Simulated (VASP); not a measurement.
# LaN (F-43m) in VASP: further runs

Aim: see how the results for LaN move with the level of theory and the settings. Levels: PBE, HSE06. Tasks: single point.

All numbers are computed with VASP 6.6.1; they aren't measurements. Logs are shortened: lines on timing, memory, paths and dates and some standing lists are left out, and cuts for length are marked.

## (1) The structure

Symmetry: F-43m, No. 216, cubic system. Conventional cell: a = 5.635 Å, b = 5.635 Å, c = 5.635 Å, α = 90.00°, β = 90.00°, γ = 90.00°. La (site symmetry -43m) is surrounded by 4 N at 2.44 Å. N (site symmetry -43m) is surrounded by 4 La at 2.44 Å.

The cell comes from a database or a generator and needn't be the stable form of this composition.

## (2) Single point, PBE

INCAR

```
ALGO = Normal ; EDIFF = 1E-6
ENCUT = 520 ; GGA = PE
ISIF = 2 ; ISMEAR = 0
LASPH = T ; LCHARG = F
LREAL = F ; LWAVE = F
NBANDS = 15 ; NELM = 100
PREC = Accurate ; SIGMA = 0.05
```

KPOINTS

```
k-points
0
Gamma
  8 8 8
```

POSCAR

```
LaN
1.0
    0.0000000000      2.8172602984      2.8172602984
    2.8172602984      0.0000000000      2.8172602984
    2.8172602984      2.8172602984      0.0000000000
La N
1 1
Direct
    0.0000000000      0.0000000000      0.0000000000
    0.2500000000      0.2500000000      0.2500000000
```

Potentials or basis: VASP PAW PBE potentials, release 64 (La, N).

Command:

```
cat potpaw_PBE.64/La/POTCAR potpaw_PBE.64/N/POTCAR > POTCAR
mpirun -np 1 vasp_std > vasp.out
```

OUTCAR:

```text
EDIFF = 1E-6
   ENCUT = 520
   GGA = PE
   ISIF = 2
   ISMEAR = 0
   LASPH = T
   LREAL = F
   NELM = 100
   PREC = Accurate

 ion  position               nearest neighbor table
   1  0.000  0.000  0.000-   2 2.44   2 2.44   2 2.44   2 2.44
   2  0.250  0.250  0.250-   1 2.44   1 2.44   1 2.44   1 2.44

  LATTYP: Found a face centered cubic cell.
 ALAT       =     5.6345205968

  Lattice vectors:

 A1 = (   0.0000000000,   2.8172602984,   2.8172602984)
 A2 = (   2.8172602984,   0.0000000000,   2.8172602984)
 A3 = (   2.8172602984,   2.8172602984,   0.0000000000)

Analysis of symmetry for initial positions (statically):
=====================================================================
 Subroutine PRICEL returns:
 Original cell was already a primitive cell.

 Routine SETGRP: Setting up the symmetry group for a
 face centered cubic supercell.

 Subroutine GETGRP returns: Found 24 space group operations
 (whereof 24 operations were pure point group operations)
 out of a pool of 48 trial point group operations.

The static configuration has the point symmetry T_d .

Analysis of symmetry for dynamics (positions and initial velocities):
=====================================================================
 Subroutine PRICEL returns:
 Original cell was already a primitive cell.

 Routine SETGRP: Setting up the symmetry group for a
 face centered cubic supercell.

 Subroutine GETGRP returns: Found 24 space group operations
 (whereof 24 operations were pure point group operations)
 out of a pool of 48 trial point group operations.

The dynamic configuration has the point symmetry T_d .

 Subroutine INISYM returns: Found 24 space group operations
 (whereof 24 operations are pure point group operations),
 and found     1 'primitive' translations

----------------------------------------------------------------------------------------

                                     Primitive cell

  volume of cell :      44.7209

  direct lattice vectors                    reciprocal lattice vectors
     0.000000000  2.817260298  2.817260298    -0.177477388  0.177477388  0.177477388
     2.817260298  0.000000000  2.817260298     0.177477388 -0.177477388  0.177477388
     2.817260298  2.817260298  0.000000000     0.177477388  0.177477388 -0.177477388

  length of vectors
     3.984207723  3.984207723  3.984207723     0.307399854  0.307399854  0.307399854

  position of ions in fractional coordinates (direct lattice)
     0.000000000  0.000000000  0.000000000
     0.250000000  0.250000000  0.250000000

  ion indices of the primitive-cell ions
   primitive index   ion index
                 1           1
                 2           2

----------------------------------------------------------------------------------------

 KPOINTS: k-points

Automatic generation of k-mesh.
 Grid dimensions read from file:
 generate k-points for:    8    8    8

 Generating k-lattice:

  Cartesian coordinates                     Fractional coordinates (reciprocal lattice)
    -0.022184674  0.022184674  0.022184674     0.125000000  0.000000000  0.000000000
     0.022184674 -0.022184674  0.022184674     0.000000000  0.125000000  0.000000000
     0.022184674  0.022184674 -0.022184674     0.000000000  0.000000000  0.125000000

  Length of vectors
     0.038424982  0.038424982  0.038424982

  Shift w.r.t. Gamma in fractional coordinates (k-lattice)
     0.000000000  0.000000000  0.000000000

 Subroutine IBZKPT returns following result:
 ===========================================

 Found     29 irreducible k-points:

 Following reciprocal coordinates:
            Coordinates               Weight
  0.000000  0.000000  0.000000      1.000000
  0.125000  0.000000  0.000000      8.000000
  0.250000  0.000000  0.000000      8.000000
  0.375000  0.000000  0.000000      8.000000
  0.500000  0.000000  0.000000      4.000000
  0.125000  0.125000  0.000000      6.000000
[... 16 lines left out ...]
  0.500000  0.250000  0.125000     48.000000
 -0.375000  0.250000  0.125000     24.000000
 [... further k-points ...]
   k-points           NKPTS =     29   k-points in BZ     NKDIM =     29   number of bands    NBANDS=     15
   number of dos      NEDOS =    301   number of ions     NIONS =      2
   total plane-waves  NPLWV =  27000
   dimension x,y,z NGX =    30 NGY =   30 NGZ =   30
   dimension x,y,z NGXF=    60 NGYF=   60 NGZF=   60
   ions per type =               1   1
   NGX,Y,Z   is equivalent  to a cutoff of  12.52, 12.52, 12.52 a.u.
   NGXF,Y,Z  is equivalent  to a cutoff of  25.04, 25.04, 25.04 a.u.
 SYSTEM =  unknown system
   PREC   = accura    normal or accurate (medium, high low for compatibility)
   ISTART =      0    job   : 0-new  1-cont  2-samecut
   ICHARG =      2    charge: 1-file 2-atom 10-const
   ISPIN  =      1    spin polarized calculation?
   LNONCOLLINEAR =      F non collinear calculations
   LSORBIT =      F    spin-orbit coupling
   LASPH  =      T    aspherical Exc in radial PAW
   ENCUT  =  520.0 eV  38.22 Ry    6.18 a.u.   7.41  7.41  7.41*2*pi/ulx,y,z
   NELM   =    100;   NELMIN=  2; NELMDL= -5     # of ELM steps
   EDIFF  = 0.1E-05   stopping-criterion for ELM
[... 8 lines left out ...]
   TEBEG  =    0.0;   TEEND  =   0.0 temperature during run
   PSTRESS=    0.0 pullay stress
   NELECT =      16.0000    total number of electrons
   NUPDOWN=      -1.0000    fix difference up-down
   EMIN   =  10.00;   EMAX   =-10.00  energy-range for DOS
[... 5 lines left out ...]
     AMIX     =   0.40;   BMIX     =  1.00
     AMIX_MAG =   1.60;   BMIX_MAG =  1.00
  volume/ion in A,a.u.               =      22.36       150.90
  Fermi-wavevector in a.u.,A,eV,Ry     =   1.162192  2.196224 18.377254  1.350690
  Thomas-Fermi vector in A             =   2.298756
   LORBIT       =      0    0 simple, 1 ext, 2 COOP (PROOUT), +10 PAW based schemes
   GGA     = PE    functional components
[... 5 lines left out ...]
 non-spin polarized calculation
 Gauss-broadening in eV      SIGMA  =   0.05
  energy-cutoff  :      520.00
  volume of cell :       44.72
 maximum number of plane-waves:      1243
 NGX is ok and might be reduce to    30
   NGX = 15   NGY = 15   NGZ = 15

 number of electron      16.0000000 magnetization

 Free energy of the ion-electron system (eV)
  ---------------------------------------------------
  ext. energy  EPLUGINS =         0.00000000
  ---------------------------------------------------
  free energy    TOTEN  =       -15.75699081 eV

  energy without entropy =      -15.75699081  energy(sigma->0) =      -15.75699081

 E-fermi :   6.2053     XC(G=0):  -9.4989

 val. band max:        5.9211374060   @ k =   0.5000   0.5000   0.0000
 cond. band min:       7.1057775584   @ k =   0.0000   0.0000   0.0000
 fundamental gap:      1.1846401523
 Fermi energy:         6.2053105073

 k-point     1 :       0.0000    0.0000    0.0000
  band No.  band energies     occupation
      1     -24.9928      2.00000
      2      -8.3799      2.00000
      3      -8.3799      2.00000
      4      -8.3799      2.00000
      5      -5.6282      2.00000
      6       4.0404      2.00000
      7       4.0404      2.00000
      8       4.0404      2.00000
      9       7.1058      0.00000
     10       9.7205      0.00000
     11       9.7205      0.00000
     12       9.7205      0.00000
     13      10.2858      0.00000
     14      10.2858      0.00000
     15      10.2858      0.00000

 k-point     2 :       0.1250    0.0000    0.0000
  band No.  band energies     occupation
      1     -24.9740      2.00000
      2      -8.7181      2.00000
      3      -8.4042      2.00000
      4      -8.4042      2.00000
      5      -5.3511      2.00000
      6       4.0074      2.00000
      7       4.1396      2.00000
      8       4.1396      2.00000
      9       7.5837      0.00000
     10       9.6661      0.00000
     11       9.6661      0.00000
     12       9.6806      0.00000
     13      10.2236      0.00000
     14      10.2236      0.00000
     15      10.2880      0.00000

 k-point     3 :       0.2500    0.0000    0.0000
  band No.  band energies     occupation
      1     -24.9281      2.00000
      2      -9.3484      2.00000
      3      -8.4620      2.00000
      4      -8.4620      2.00000
      5      -4.9006      2.00000
      6       4.2381      2.00000
      7       4.3591      2.00000
      8       4.3591      2.00000
      9       8.3269      0.00000
     10       9.5793      0.00000
     11       9.5793      0.00000
     12       9.6592      0.00000
     13      10.1575      0.00000
     14      10.1575      0.00000
     15      10.2932      0.00000
[... 343 lines left out ...]
 k-point    23 :       0.5000    0.2500    0.1250
  band No.  band energies     occupation
      1     -24.8560      2.00000
      2      -9.8554      2.00000
      3      -8.8515      2.00000
      4      -8.6065      2.00000
      5      -4.3137      2.00000
      6       4.2961      2.00000
      7       4.8367      2.00000
      8       5.2131      2.00000
      9       8.5302      0.00000
     10       9.2480      0.00000
     11       9.7320      0.00000
     12       9.8584      0.00000
     13      10.0848      0.00000
     14      10.1938      0.00000
     15      10.3492      0.00000

 k-point    24 :      -0.3750    0.2500    0.1250
  band No.  band energies     occupation
      1     -24.8402      2.00000
      2      -9.9667      2.00000
      3      -8.9072      2.00000
      4      -8.6398      2.00000
      5      -4.2202      2.00000
      6       4.5381      2.00000
      7       4.8205      2.00000
      8       5.4295      2.00000
      9       8.3609      0.00000
     10       9.3844      0.00000
     11       9.7057      0.00000
     12       9.8165      0.00000
     13      10.1393      0.00000
     14      10.1549      0.00000
     15      10.3414      0.00000

 [... further k-points ...]

------------------------ aborting loop because EDIFF is reached ----------------------------------------

  FORCE on cell =-STRESS in cart. coord.  units (eV):
  Direction    XX          YY          ZZ          XY          YZ          ZX
  --------------------------------------------------------------------------------------
  -------------------------------------------------------------------------------------
  Total       -0.3076791     -0.3076791     -0.3076791     -0.0000000      0.0000000      0.0000000
  in kB      -11.0229470    -11.0229470    -11.0229470     -0.0000000      0.0000000      0.0000000
  external PRESSURE =     -11.0229470 kB  Pullay stress =       0.0000000 kB

 VOLUME and BASIS-vectors are now :
 -----------------------------------------------------------------------------
  energy-cutoff  :      520.00
  volume of cell :       44.72
      direct lattice vectors                 reciprocal lattice vectors
     0.000000000  2.817260298  2.817260298    -0.177477388  0.177477388  0.177477388
     2.817260298  0.000000000  2.817260298     0.177477388 -0.177477388  0.177477388
     2.817260298  2.817260298  0.000000000     0.177477388  0.177477388 -0.177477388

 POSITION                                       TOTAL-FORCE (eV/Angst)
 -----------------------------------------------------------------------------------
      0.00000      0.00000      0.00000        -0.000000     -0.000000     -0.000000
      1.40863      1.40863      1.40863         0.000000      0.000000      0.000000
 -----------------------------------------------------------------------------------
    total drift:                                0.000000      0.000000      0.000000

  FREE ENERGIE OF THE ION-ELECTRON SYSTEM (eV)
  ---------------------------------------------------
  free  energy   TOTEN  =       -15.7569908130 eV

  energy  without entropy=      -15.7569908130  energy(sigma->0) =      -15.75699081
```

Wall time 17 s (1 thread of Intel Xeon Platinum 8488C (Sapphire Rapids), shared host); peak memory 0.18 GiB.

Results:

```yaml
Free_energy: -15.7570 eV
Pressure: -1.1 GPa
Band_gap_on_the_k_mesh: 1.18 eV, indirect (least direct gap 2.23 eV)
```

Caveat: spin-orbit coupling is left out, which moves the levels of the heavy elements. A k mesh can miss the band edges.

## (3) Single point, HSE06

This run uses another cell than the first one, of 22.10 Å³/atom, 0.989 times its volume.

POSCAR

```
LaN
1.0
    0.0000000000      2.8064815652      2.8064815652
    2.8064815652      0.0000000000      2.8064815652
    2.8064815652      2.8064815652      0.0000000000
La N
1 1
Direct
    0.0000000000      0.0000000000      0.0000000000
    0.2500000000      0.2500000000      0.2500000000
```

INCAR.step1

```
SYSTEM = LaN
PREC = Accurate ; ENCUT = 520
EDIFF = 1E-5 ; ISMEAR = 0
SIGMA = 0.05 ; LREAL = .FALSE.
LASPH = .TRUE. ; NELM = 60
ALGO = Normal ; ISIF = 2
LWAVE = .TRUE. ; NBANDS = 15
GGA = PE
```

INCAR.step2

```
SYSTEM = LaN
PREC = Accurate ; ENCUT = 520
EDIFF = 1E-6 ; ISMEAR = 0
SIGMA = 0.05 ; LREAL = .FALSE.
LASPH = .TRUE. ; NELM = 60
ALGO = Normal ; ISIF = 2
LWAVE = .FALSE. ; LCHARG = .TRUE.
GGA = PE ; LHFCALC = .TRUE.
HFSCREEN = 0.2079 ; PRECFOCK = Normal
LELF = .TRUE. ; LVHAR = .TRUE.
NBANDS = 15 ; ISTART = 1
```

KPOINTS

```
regular mesh
0
G
  4 4 4
  0 0 0
```

Potentials or basis: VASP PAW PBE potentials, release 64 (La, N).

Command:

```
cat potpaw_PBE.64/La/POTCAR potpaw_PBE.64/N/POTCAR > POTCAR
cp INCAR.step1 INCAR
mpirun -np 1 vasp_std > vasp.out
cp INCAR.step2 INCAR
mpirun -np 1 vasp_std > vasp.out
```

It took 3.6 min on 1 thread of Intel Xeon Platinum 8488C (Sapphire Rapids), shared host; peak memory 0.27 GiB.

It converged, with:

```
Free energy            : -17.9465 eV
Pressure               : -1.4 GPa
Band gap on the k mesh : 2.19 eV, indirect (least direct gap 3.19 eV)
```

Levels at points of the mesh, in eV from the valence-band top:
```
           k point  band 4  band 5  band 6  band 7  band 8  band 9  band 10  band 11  band 12  band 13
(0.00, 0.00, 0.00)  -15.31  -12.96   -2.15   -2.15   -2.15    2.19     6.08     6.09     6.17     6.17
(0.50, 0.00, 0.00)  -15.50  -11.60   -1.50   -1.50   -0.70    3.90     5.70     5.70     5.71     6.97
(0.50, 0.50, 0.00)  -15.80  -11.15   -2.73    0.00    0.00    3.19     4.86     6.57     6.73     6.73
```

Caveat: the k mesh is coarse (spacing up to 0.48 Å⁻¹), so the values aren't converged, least of all with exact exchange; the PAW data sets were made with another functional, which shifts forces and pressure a little; spin-orbit coupling is left out, which moves the levels of the heavy elements. A k mesh can miss the band edges.
